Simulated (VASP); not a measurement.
Method: r2SCAN meta-GGA, VASP's PBE PAW potentials (set 64) (plane waves; VASP). Each cell was relaxed at this level, without spin-orbit coupling.

Problem. Which of these comes out without a gap?
A. BaHfO3, Pm-3m (221)
B. Li2Se, Fm-3m (225)
C. Si, Fd-3m (227)
D. Sn, I4_1/amd (141)

Solution. D, Sn, I4_1/amd (141). The others have gaps of 3.45 eV (Li2Se, Fm-3m (225)), 4.12 eV (BaHfO3, Pm-3m (221)), 0.80 eV (Si, Fd-3m (227)).
